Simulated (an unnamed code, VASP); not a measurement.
# B2O3 (glassy B2O3) in two plane-wave programs, part 2 of 2

Aim: how closely do two programs agree when they are given the same cell, functional and k mesh? Of the first pair: The structure shown is the start of the unnamed-code relaxation below; VASP solves that cell, so the two are compared at the walk's first step.

VASP 6.6.1 and the unnamed code.

So far. Step 3 (VASP: single point, r2SCAN, start cell, pair 1): The run ends at a pressure of -13.85 GPa, with forces up to 4.5 eV/Å.

### Step 4. Differences

Known differences besides the potentials themselves: VASP keeps PBE cores, the unnamed code makes them for the functional; fixed occupations in the unnamed code, narrow Gaussian smearing in VASP; the cutoff is 500 eV in the unnamed code and 580 eV in VASP (PREC = Accurate, projectors in real space). Total energies have different zeros and are not compared.

Forces on 8 of the 130 atoms, those with the largest forces and the largest differences (eV/Å; atoms numbered as in POSCAR):

| atom | unnamed code x, y, z | VASP x, y, z |
| --- | --- | --- |
| B3 | 2.621, -0.053, 0.357 | 2.547, -0.011, 0.365 |
| B9 | 0.282, -3.545, 1.229 | 0.315, -3.468, 1.194 |
| B11 | 1.362, -2.254, 0.311 | 1.343, -2.184, 0.309 |
| B13 | -1.511, 1.008, 0.399 | -1.492, 0.921, 0.364 |
| B21 | 3.595, -2.285, -1.626 | 3.538, -2.215, -1.595 |
| B41 | -1.474, 2.269, 0.254 | -1.406, 2.241, 0.279 |
| B44 | -1.376, 1.930, 1.649 | -1.387, 1.867, 1.598 |
| B50 | 1.033, 0.146, 2.592 | 1.022, 0.153, 2.556 |

The forces differ by 24 meV/Å r.m.s., which is 2.8 % of the r.m.s. force of 0.859 eV/Å (both taken over all components).

### Step 5. The unnamed code: relaxation, r2SCAN

This run makes the geometry at which the two programs are then compared. The cell compared in this pair holds 1419.05 Å³, against 1495.13 Å³ for the pair before.

The structure compared here is the end of the unnamed-code relaxation.

This is the run of step 2 again, met here at its other cell.

### Step 6. VASP: single point, r2SCAN, relaxed cell, pair 2

The same cell, functional and mesh now go to VASP, with its own data sets.

File INCAR:

```
SYSTEM = B2O3
PREC = Accurate
ENCUT = 660
EDIFF = 1E-06
NELM = 120
ISMEAR = 0
SIGMA = 0.01
LREAL = Auto
ALGO = Normal
METAGGA = R2SCAN
LASPH = .TRUE.
NBANDS = 416
LORBIT = 11
LWAVE = .FALSE.
LCHARG = .FALSE.
ISIF = 2
GGA_COMPAT = .FALSE.
EFERMI = MIDGAP
LMIXTAU = .TRUE.
NCORE = 4
```

File POSCAR:

```
B2O3
1.0
   12.0903220000      0.2916750000     -0.1153050000
    0.2916750000     10.7093130000     -0.0973930000
   -0.1153050000     -0.0973930000     10.9688290000
B O
52 78
Direct
    0.5206700000      0.6930600000      0.9896000000
    0.4115100000      0.2573000000      0.6232200000
    0.2798700000      0.5287300000      0.5538000000
    0.7634400000      0.2425400000      0.8703100000
    0.1273700000      0.1930900000      0.2393100000
    0.8770300000      0.7251700000      0.9519800000
    0.8828100000      0.6686600000      0.4088400000
    0.7359900000      0.3109100000      0.3602500000
    0.5283700000      0.9492000000      0.8564100000
    0.3080000000      0.7437000000      0.6164900000
    0.8420700000      0.4557500000      0.8324900000
    0.3940800000      0.3850300000      0.2486100000
    0.0323800000      0.4162500000      0.1999300000
    0.6969500000      0.4363800000      0.1589100000
    0.8205600000      0.0812000000      0.3442800000
    0.5785000000      0.0726200000      0.2355000000
    0.0235900000      0.3513700000      0.9037600000
    0.3942300000      0.0571100000      0.9925900000
    0.0738400000      0.9642100000      0.7583500000
    0.1828900000      0.8191600000      0.3263400000
    0.0115200000      0.1132900000      0.9352600000
    0.8893000000      0.9132500000      0.2027900000
    0.5702800000      0.8385600000      0.1650800000
    0.2091900000      0.3299100000      0.6247500000
    0.4942000000      0.1163300000      0.4460000000
    0.6959700000      0.1063500000      0.0475700000
    0.1332000000      0.0302400000      0.3994700000
    0.0511400000      0.9439900000      0.0760300000
    0.3820600000      0.7595900000      0.3480400000
    0.2639800000      0.6633400000      0.9742500000
[... 94 atom lines left out ...]
    0.1069500000      0.2832300000      0.6399600000
    0.8018200000      0.5701600000      0.7884300000
    0.9757800000      0.8749100000      0.1307700000
    0.9836400000      0.2367200000      0.9208500000
    0.1691700000      0.0103800000      0.7193700000
    0.7830400000      0.8908000000      0.6152100000
```

File KPOINTS:

```
Automatic mesh
0
Gamma
1 1 1
0 0 0
```

PAW data sets: B and O (PBE family, release 64).

Started as:

```
$ mpirun -np 16 vasp_gam
```

Numbers of over 12 decimals in the logs are rounded to 6 here.

The program printed:

```text
[banner, memory and clock lines left out]
running   16 mpi-ranks, on    1 nodes
[...]
[... a notice as in an earlier step ...]

 LDA part: xc-table for (None), standard interpolation
 POSCAR, INCAR and KPOINTS ok, starting setup
[...]
entering main loop
       N       E                     dE             d eps       ncg     rms          rms(c)
DAV:   1     0.629321584736E+04    0.62932E+04   -0.43965E+05   840   0.184E+03
DAV:   2    -0.903027649319E+03   -0.71962E+04   -0.68856E+04  1016   0.432E+02
DAV:   3    -0.145600732962E+04   -0.55298E+03   -0.54790E+03   976   0.122E+02
DAV:   4    -0.146581778870E+04   -0.98105E+01   -0.97764E+01   968   0.174E+01
[...]
DAV:  26    -0.117108045752E+04   -0.40962E-05   -0.14368E-06   552   0.341E-03    0.171E-03
DAV:  27    -0.117108045923E+04   -0.17079E-05   -0.83229E-07   544   0.251E-03    0.834E-04
DAV:  28    -0.117108045913E+04    0.98116E-07   -0.16768E-07   544   0.942E-04
   1 F= -.11710805E+04 E0= -.11710805E+04  d E =0.000000E+00
```

Hardware: 16 MPI ranks of Intel Xeon 6975P-C (Granite Rapids), shared host.

OUTCAR, selected parts (step 6):

```text
  FREE ENERGIE OF THE ION-ELECTRON SYSTEM (eV)
  ---------------------------------------------------
  free  energy   TOTEN  =     -1171.0804591317 eV

  energy  without entropy=    -1171.0804591317  energy(sigma->0) =    -1171.08045913
```

The run ends at a pressure of 0.08 GPa, with forces up to 0.11 eV/Å.

### Step 7. Comparison

What differs besides the data sets and the points named for the pairs above, as far as they apply: the cutoff is 500 eV in the unnamed code and 660 eV in VASP (PREC = Accurate, projectors in real space). Total energies have different zeros and are not compared.

Both answers:

```
              quantity  unnamed  VASP  difference
        pressure (GPa)    0.02   0.08       -0.05
gap on the k mesh (eV)   6.488  6.489      -0.001
```

Forces on 7 of the 130 atoms, those with the largest forces and the largest differences (eV/Å; atoms numbered as in POSCAR):

```
atom         unnamed x, y, z           VASP x, y, z
  B5   -0.005, 0.005, -0.002  -0.094, 0.032, -0.031
 B13   -0.003, 0.004, -0.007  0.003, -0.100, -0.033
 B15   0.006, -0.003, -0.002   0.025, 0.087, -0.046
 B24    0.009, -0.001, 0.003  -0.014, -0.082, 0.027
 B26    0.004, 0.004, -0.007    0.008, 0.100, 0.022
 B27  -0.006, -0.003, -0.010   -0.043, 0.080, 0.026
 B45     0.014, 0.009, 0.016   0.090, 0.055, -0.006
```

The forces differ by 25 meV/Å r.m.s., where the r.m.s. force is 0.006 eV/Å in the unnamed code and 0.026 eV/Å in VASP: the atoms lie near their places of rest in the unnamed code, so a percentage would say little (all taken over all components). A gap on the mesh is an upper bound, since the band edges may lie between its points.

### Step 8. Summary of results

| Property | Result |
| --- | --- |
| r.m.s. force difference (single point, r2SCAN, start cell, pair 1) | 2.8 % of the r.m.s. force |
| r.m.s. force difference (single point, r2SCAN, relaxed cell, pair 2) | 25 meV/Å |

What this shows: The r.m.s. force difference is 25 meV/Å (single point, r2SCAN, relaxed cell, pair 2), beyond the 12 meV/Å picked in this series as the mark of a large difference. What causes the difference of the single point, r2SCAN, relaxed cell, pair 2 pair stays open here. Such differences can come from data sets, numerical settings and the points named under the comparisons, not from the functional's error against experiment.

[Lines on the potential files, build, host, timing and source positions are cut from VASP's logs without a mark.]

[Logs are printed without paths, hosts, clocks, repeated set-up lines and the standing remarks that a program may print on its own settings, such as how far it seeks lower states.]

[Hosts, paths, dates, database ids (printed as entryN), source tags and the programs' standing remarks are cut or masked in the printed files.]

[VASP runs that did not converge can be left out without a line of their own.]
